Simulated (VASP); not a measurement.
Consider the following.

```xyz
2
Lattice="0.0000 3.3553 3.3553 3.3553 0.0000 3.3553 3.3553 3.3553 0.0000" Properties=species:S:1:pos:R:3 pbc="T T T"
Sr     0.0000     0.0000     0.0000
Te     3.3553     3.3553     3.3553
```

Level of theory: r2SCAN meta-GGA, VASP's PBE PAW potentials (set 64) (plane waves; VASP). Settings: 480 eV cut-off, 6×6×6 Γ-centred mesh, Gaussian smearing of 0.050 eV, potentials Sr_sv Te.

Stress in GPa, positive for a compressed cell; the cube axes lie along x, y and z, and the ions stay on their sites.

```json
[
 {"strain": "none", "σxx": "0.01", "σyy": "0.01", "σzz": "0.01"},
 {"strain": "εxx = +1.0 %, εyy = +1.0 %, εzz = +1.0 %", "σxx": "-0.97", "σyy": "-0.97", "σzz": "-0.97"},
 {"strain": "εxx = -1.5 %, εyy = -1.5 %", "σxx": "1.57", "σyy": "1.57", "σzz": "0.35"},
 {"strain": "εyy = -0.5 %", "σxx": "0.07", "σyy": "0.44", "σzz": "0.07"}
]
```

Problem. Fit C11 and C12 to these rows, and predict the stress for εxx = -3.0 %, εyy = -3.0 %, εzz = -3.0 %.

Solution. Least squares on Δσ_i = −C11 ε_i − C12 (ε_j + ε_k) over all components shown gives C11 = 89 GPa and C12 = 9 GPa, and so σxx, σyy, σzz = 3.21, 3.21, 3.21 GPa. The run gave 3.89, 3.89, 3.89 GPa; the difference holds the non-linear terms and numerical noise.

Left out are shears, moved atoms, failed runs and, from the fit, strains over 2.5 %.

The compound is SrTe in the rock salt structure.
